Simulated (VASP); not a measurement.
# Ti2Br (P4/mmm) in VASP: relaxation of the atoms with PBEsol

Aim: the relaxation of the atoms of Ti2Br with PBEsol.

Everything below comes from runs of VASP 6.6.1. Logs are shortened: lines on timing, memory, paths and dates and some standing lists are left out, and cuts for length are marked.

## 1. Starting point

The structure is tetragonal, space group P4/mmm (No. 123). The conventional cell has a = 4.133 Å, b = 4.133 Å, c = 4.464 Å, α = 90.00°, β = 90.00°, γ = 90.00°. Around Ti (site symmetry mmm) lie 2 Br at 2.07 Å. Br (site symmetry 4/mmm) is surrounded by 4 Ti at 2.07 Å.

The cell was built by a generator and needn't be a form met in nature.

## 2. Relaxation of the atoms, PBEsol

File INCAR:

```
SYSTEM = Ti2Br
PREC = Accurate
ENCUT = 520
EDIFF = 1E-6
ISMEAR = 0
SIGMA = 0.05
LREAL = .False.
LASPH = .True.
NELM = 80
ALGO = Normal
ISIF = 2
LWAVE = .False.
LCHARG = .False.
GGA = PS
IBRION = 2
NSW = 60
EDIFFG = -0.005
```

File KPOINTS:

```
regular mesh
0
Gamma
  7 7 6
  0 0 0
```

File POSCAR:

```
Ti2Br
1.0
    4.1325754900      0.0000000000      0.0000000000
    0.0000000000      4.1325754900      0.0000000000
    0.0000000000      0.0000000000      4.4638796600
Ti Br
2 1
Direct
    0.0000000000      0.5000000000      0.5000000000
    0.5000000000      0.0000000000      0.5000000000
    0.5000000000      0.5000000000      0.5000000000
```

Potentials or basis: VASP PAW PBE potentials, release 64 (Ti_sv, Br).

Started as:

```bash
$ cat potpaw_PBE.64/Ti_sv/POTCAR potpaw_PBE.64/Br/POTCAR > POTCAR
$ mpirun -np 1 vasp_std > vasp.out
```

OUTCAR:

```text
SYSTEM = Ti2Br
   PREC = Accurate
   ENCUT = 520
   EDIFF = 1E-6
   ISMEAR = 0
   LREAL = .False.
   LASPH = .True.
   NELM = 80
   ISIF = 2
   GGA = PS
   IBRION = 2
   NSW = 60
   EDIFFG = -0.005

 ion  position               nearest neighbor table
   1  0.000  0.500  0.500-   3 2.07   3 2.07
   2  0.500  0.000  0.500-   3 2.07   3 2.07
   3  0.500  0.500  0.500-   1 2.07   2 2.07   2 2.07   1 2.07

  LATTYP: Found a simple tetragonal cell.
 ALAT       =     4.1325754900
 C/A-ratio  =     1.0801689336

  Lattice vectors:

 A1 = (   4.1325754900,   0.0000000000,   0.0000000000)
 A2 = (   0.0000000000,   4.1325754900,   0.0000000000)
 A3 = (   0.0000000000,   0.0000000000,   4.4638796600)

Analysis of symmetry for initial positions (statically):
=====================================================================
 Subroutine PRICEL returns:
 Original cell was already a primitive cell.

 Routine SETGRP: Setting up the symmetry group for a
 simple tetragonal supercell.

 Subroutine GETGRP returns: Found 16 space group operations
 (whereof 16 operations were pure point group operations)
 out of a pool of 16 trial point group operations.

The static configuration has the point symmetry D_4h.

Analysis of symmetry for dynamics (positions and initial velocities):
=====================================================================
 Subroutine PRICEL returns:
 Original cell was already a primitive cell.

 Routine SETGRP: Setting up the symmetry group for a
 simple tetragonal supercell.

 Subroutine GETGRP returns: Found 16 space group operations
 (whereof 16 operations were pure point group operations)
 out of a pool of 16 trial point group operations.

The dynamic configuration has the point symmetry D_4h.

 Subroutine INISYM returns: Found 16 space group operations
 (whereof 16 operations are pure point group operations),
 and found     1 'primitive' translations

----------------------------------------------------------------------------------------

                                     Primitive cell

  volume of cell :      76.2349

  direct lattice vectors                    reciprocal lattice vectors
     4.132575490  0.000000000  0.000000000     0.241979851  0.000000000  0.000000000
     0.000000000  4.132575490  0.000000000     0.000000000  0.241979851  0.000000000
     0.000000000  0.000000000  4.463879660     0.000000000  0.000000000  0.224020376

  length of vectors
     4.132575490  4.132575490  4.463879660     0.241979851  0.241979851  0.224020376

  position of ions in fractional coordinates (direct lattice)
     0.000000000  0.500000000  0.500000000
     0.500000000  0.000000000  0.500000000
     0.500000000  0.500000000  0.500000000

  ion indices of the primitive-cell ions
   primitive index   ion index
                 1           1
                 2           2
                 3           3

----------------------------------------------------------------------------------------

 KPOINTS: regular mesh

Automatic generation of k-mesh.
 Grid dimensions read from file:
 generate k-points for:    7    7    6

 Generating k-lattice:

  Cartesian coordinates                     Fractional coordinates (reciprocal lattice)
     0.034568550  0.000000000  0.000000000     0.142857143  0.000000000  0.000000000
     0.000000000  0.034568550  0.000000000     0.000000000  0.142857143  0.000000000
     0.000000000  0.000000000  0.037336729     0.000000000  0.000000000  0.166666667

  Length of vectors
     0.034568550  0.034568550  0.037336729

  Shift w.r.t. Gamma in fractional coordinates (k-lattice)
     0.000000000  0.000000000  0.000000000

 Subroutine IBZKPT returns following result:
 ===========================================

 Found     40 irreducible k-points:

 Following reciprocal coordinates:
            Coordinates               Weight
  0.000000  0.000000  0.000000      1.000000
  0.142857  0.000000  0.000000      4.000000
  0.285714  0.000000  0.000000      4.000000
  0.428571  0.000000  0.000000      4.000000
  0.142857  0.142857  0.000000      4.000000
  0.285714  0.142857  0.000000      8.000000
[... 16 lines left out ...]
  0.285714  0.000000  0.333333      8.000000
  0.428571  0.000000  0.333333      8.000000
 [... further k-points ...]
   k-points           NKPTS =     40   k-points in BZ     NKDIM =     40   number of bands    NBANDS=     19
   number of dos      NEDOS =    301   number of ions     NIONS =      3
   total plane-waves  NPLWV =  36864
   dimension x,y,z NGX =    32 NGY =   32 NGZ =   36
   dimension x,y,z NGXF=    64 NGYF=   64 NGZF=   72
   ions per type =               2   1
   NGX,Y,Z   is equivalent  to a cutoff of  12.87, 12.87, 13.41 a.u.
   NGXF,Y,Z  is equivalent  to a cutoff of  25.75, 25.75, 26.81 a.u.
 SYSTEM =  Ti2Br
   PREC   = accura    normal or accurate (medium, high low for compatibility)
   ISTART =      0    job   : 0-new  1-cont  2-samecut
   ICHARG =      2    charge: 1-file 2-atom 10-const
   ISPIN  =      1    spin polarized calculation?
   LNONCOLLINEAR =      F non collinear calculations
   LSORBIT =      F    spin-orbit coupling
   LASPH  =      T    aspherical Exc in radial PAW
   ENCUT  =  520.0 eV  38.22 Ry    6.18 a.u.   7.68  7.68  8.30*2*pi/ulx,y,z
   NELM   =     80;   NELMIN=  2; NELMDL= -5     # of ELM steps
   EDIFF  = 0.1E-05   stopping-criterion for ELM
   LREAL  =      F    real-space projection
   EDIFFG = -.5E-02   stopping-criterion for IOM
   NSW    =     60    number of steps for IOM
   IBRION =      2    ionic relax: 0-MD 1-quasi-New 2-CG
   NFREE  =      1    steps in history (QN), initial steepest desc. (CG)
   ISIF   =      2    stress and relaxation
   ISYM   =      2    0-nonsym 1-usesym 2-fastsym
   POTIM  = 0.5000    time-step for ionic-motion
   TEBEG  =    0.0;   TEEND  =   0.0 temperature during run
   PSTRESS=    0.0 pullay stress
   NELECT =      31.0000    total number of electrons
   NUPDOWN=      -1.0000    fix difference up-down
   EMIN   =  10.00;   EMAX   =-10.00  energy-range for DOS
   EFERMI =   0.00;   METHOD = LEGACY
   ISMEAR =     0;   SIGMA  =   0.05  broadening in eV -4-tet -1-fermi 0-gaus
   EFERMI_NEDOS =   21; number of points for ismear=-14 and -15
   IALGO  =     38    algorithm
   IMIX   =      4    mixing-type and parameters
     AMIX     =   0.40;   BMIX     =  1.00
     AMIX_MAG =   1.60;   BMIX_MAG =  1.00
  volume/ion in A,a.u.               =      25.41       171.49
  Fermi-wavevector in a.u.,A,eV,Ry     =   1.212860  2.291973 20.014573  1.471030
  Thomas-Fermi vector in A             =   2.348331
   LORBIT       =      0    0 simple, 1 ext, 2 COOP (PROOUT), +10 PAW based schemes
   GGA     = PS    functional components
   LHFCALC =     F    Hartree Fock is set to
   AEXX    =    0.0000 exact exchange contribution
   IVDW    =     0    specifies the selected vdW correction
   LEPSILON=     F    determine dielectric tensor
   LRPA    =     F    only Hartree local field effects (RPA)
 conjugate gradient relaxation of ions
 non-spin polarized calculation
 Gauss-broadening in eV      SIGMA  =   0.05
  energy-cutoff  :      520.00
  volume of cell :       76.23
 maximum number of plane-waves:      2081
 NGX is ok and might be reduce to    32
   NGX = 15   NGY = 15   NGZ = 17

 number of electron      31.0000009 magnetization

 Free energy of the ion-electron system (eV)
  ---------------------------------------------------
  ext. energy  EPLUGINS =         0.00000000
  ---------------------------------------------------
  free energy    TOTEN  =       -11.51844401 eV

  energy without entropy =      -11.51412501  energy(sigma->0) =      -11.51628451

 E-fermi :   4.5043     XC(G=0):  -9.1396

 val. band max:        4.4639980228   @ k =   0.4286   0.4286   0.3333
 cond. band min:       4.5081849233   @ k =   0.4286   0.4286   0.1667
 fundamental gap:      0.0441869005
 Fermi energy:         4.5043379397

 k-point     1 :       0.0000    0.0000    0.0000
  band No.  band energies     occupation
      1     -52.0498      2.00000
      2     -51.9387      2.00000
      3     -28.9868      2.00000
      4     -28.9868      2.00000
      5     -28.5592      2.00000
      6     -28.4662      2.00000
[... 11 lines left out ...]
     18       5.0568      0.00000
     19       6.0950      0.00000

 k-point     2 :       0.1429    0.0000    0.0000
  band No.  band energies     occupation
      1     -52.0443      2.00000
      2     -51.9443      2.00000
      3     -28.9950      2.00000
      4     -28.9772      2.00000
      5     -28.5541      2.00000
      6     -28.4703      2.00000
[... 11 lines left out ...]
     18       5.2868      0.00000
     19       6.1207      0.00000

 k-point     3 :       0.2857    0.0000    0.0000
  band No.  band energies     occupation
      1     -52.0291      2.00000
      2     -51.9598      2.00000
      3     -29.0140      2.00000
      4     -28.9548      2.00000
      5     -28.5401      2.00000
      6     -28.4821      2.00000
[... 11 lines left out ...]
     18       5.1468      0.00000
     19       6.0731      0.00000

 k-point     4 :       0.4286    0.0000    0.0000
  band No.  band energies     occupation
      1     -52.0069      2.00000
      2     -51.9822      2.00000
      3     -29.0297      2.00000
      4     -28.9358      2.00000
      5     -28.5208      2.00000
      6     -28.4996      2.00000
[... 11 lines left out ...]
     18       5.0169      0.00000
     19       5.8599      0.00000

 k-point     5 :       0.1429    0.1429    0.0000
  band No.  band energies     occupation
      1     -52.0394      2.00000
      2     -51.9493      2.00000
      3     -29.0751      2.00000
      4     -28.8982      2.00000
      5     -28.5494      2.00000
      6     -28.4740      2.00000
[... 11 lines left out ...]
     18       5.3343      0.00000
     19       6.1228      0.00000

 k-point     6 :       0.2857    0.1429    0.0000
  band No.  band energies     occupation
      1     -52.0257      2.00000
      2     -51.9633      2.00000
      3     -29.1502      2.00000
      4     -28.8249      2.00000
      5     -28.5367      2.00000
      6     -28.4844      2.00000
[... 11 lines left out ...]
     18       5.1092      0.00000
     19       5.9579      0.00000

 k-point     7 :       0.4286    0.1429    0.0000
  band No.  band energies     occupation
      1     -52.0057      2.00000
      2     -51.9834      2.00000
      3     -29.1944      2.00000
      4     -28.7810      2.00000
      5     -28.5191      2.00000
      6     -28.5002      2.00000
[... 11 lines left out ...]
     18       4.9695      0.00000
     19       5.6655      0.00000

 k-point     8 :       0.2857    0.2857    0.0000
  band No.  band energies     occupation
      1     -52.0161      2.00000
      2     -51.9729      2.00000
      3     -29.2859      2.00000
      4     -28.7023      2.00000
      5     -28.5275      2.00000
      6     -28.4913      2.00000
[... 256 lines left out ...]
 k-point    20 :       0.4286    0.4286    0.1667
  band No.  band energies     occupation
      1     -51.9972      2.00000
      2     -51.9917      2.00000
      3     -29.4613      2.00000
      4     -28.5535      2.00000
      5     -28.5104      2.00000
      6     -28.5058      2.00000
[... 11 lines left out ...]
     18       5.1804      0.00000
     19       5.9124      0.00000

 k-point    21 :       0.0000    0.0000    0.3333
  band No.  band energies     occupation
      1     -52.0497      2.00000
      2     -51.9387      2.00000
      3     -28.9866      2.00000
      4     -28.9866      2.00000
      5     -28.5615      2.00000
      6     -28.4677      2.00000
[... 11 lines left out ...]
     18       5.0899      0.00000
     19       6.3360      0.00000

 k-point    22 :       0.1429    0.0000    0.3333
  band No.  band energies     occupation
      1     -52.0443      2.00000
      2     -51.9442      2.00000
      3     -28.9948      2.00000
      4     -28.9770      2.00000
      5     -28.5563      2.00000
      6     -28.4719      2.00000
[... 11 lines left out ...]
     18       5.4544      0.00000
     19       6.2335      0.00000

 k-point    23 :       0.2857    0.0000    0.3333
  band No.  band energies     occupation
      1     -52.0290      2.00000
      2     -51.9598      2.00000
      3     -29.0137      2.00000
      4     -28.9547      2.00000
      5     -28.5422      2.00000
      6     -28.4837      2.00000
[... 11 lines left out ...]
     18       5.7520      0.00000
     19       5.9706      0.00000

 k-point    24 :       0.4286    0.0000    0.3333
  band No.  band energies     occupation
      1     -52.0069      2.00000
      2     -51.9821      2.00000
      3     -29.0293      2.00000
      4     -28.9357      2.00000
      5     -28.5227      2.00000
      6     -28.5014      2.00000
[... 11 lines left out ...]
     18       5.7235      0.00000
     19       5.7275      0.00000

 [... further k-points ...]

------------------------ aborting loop because EDIFF is reached ----------------------------------------

  FORCE on cell =-STRESS in cart. coord.  units (eV):
  Direction    XX          YY          ZZ          XY          YZ          ZX
  --------------------------------------------------------------------------------------
  -------------------------------------------------------------------------------------
  Total       26.4036087     26.4036087     -3.2220911      0.0000000     -0.0000000     -0.0000000
  in kB      554.9064867    554.9064867    -67.7164722      0.0000000     -0.0000000     -0.0000000
  external PRESSURE =     347.3655004 kB  Pullay stress =       0.0000000 kB

 VOLUME and BASIS-vectors are now :
 -----------------------------------------------------------------------------
  energy-cutoff  :      520.00
  volume of cell :       76.23
      direct lattice vectors                 reciprocal lattice vectors
     4.132575490  0.000000000  0.000000000     0.241979851  0.000000000  0.000000000
     0.000000000  4.132575490  0.000000000     0.000000000  0.241979851  0.000000000
     0.000000000  0.000000000  4.463879660     0.000000000  0.000000000  0.224020376

 POSITION                                       TOTAL-FORCE (eV/Angst)
 -----------------------------------------------------------------------------------
      0.00000      2.06629      2.23194         0.000000      0.000000      0.000000
      2.06629      0.00000      2.23194         0.000000      0.000000      0.000000
      2.06629      2.06629      2.23194         0.000000      0.000000      0.000000
 -----------------------------------------------------------------------------------
    total drift:                                0.000000      0.000000     -0.000000

  FREE ENERGIE OF THE ION-ELECTRON SYSTEM (eV)
  ---------------------------------------------------
  free  energy   TOTEN  =       -11.5184440077 eV

  energy  without entropy=      -11.5141250053  energy(sigma->0) =      -11.51628451

 reached required accuracy - stopping structural energy minimisation
```

It took 48 s on 1 thread of Intel Xeon Platinum 8488C (Sapphire Rapids), shared host; peak memory 0.21 GiB.

What came out:

```yaml
Free_energy: -11.5184 eV
Pressure_after_relaxing: 34.7 GPa
Band_gap_on_the_k_mesh: none (metal or under the smearing width)
```

Final structure:
```yaml
crystal:
  lattice:
    - [4.13258, 0.00000, 0.00000]
    - [0.00000, 4.13258, 0.00000]
    - [0.00000, 0.00000, 4.46388]
  atoms:
    - { symbol: Ti, position: [0.00000, 0.50000, 0.50000] }
    - { symbol: Ti, position: [0.50000, 0.00000, 0.50000] }
    - { symbol: Br, position: [0.50000, 0.50000, 0.50000] }
```

Caveat: the relaxation stopped at its first step, so nothing moved; the pressure on the cell as given is tens of GPa; the PAW data sets were made with another functional, which shifts forces and pressure a little; this functional lacks dispersion, which binds the layers, so the pressure and a relaxed spacing across them are unreliable; an odd number of electrons without spin polarisation forces a metal; a magnetic or distorted state may lie lower; semilocal functionals often make such compounds metallic where correlation or magnetic order opens a gap, which also shifts bond lengths.
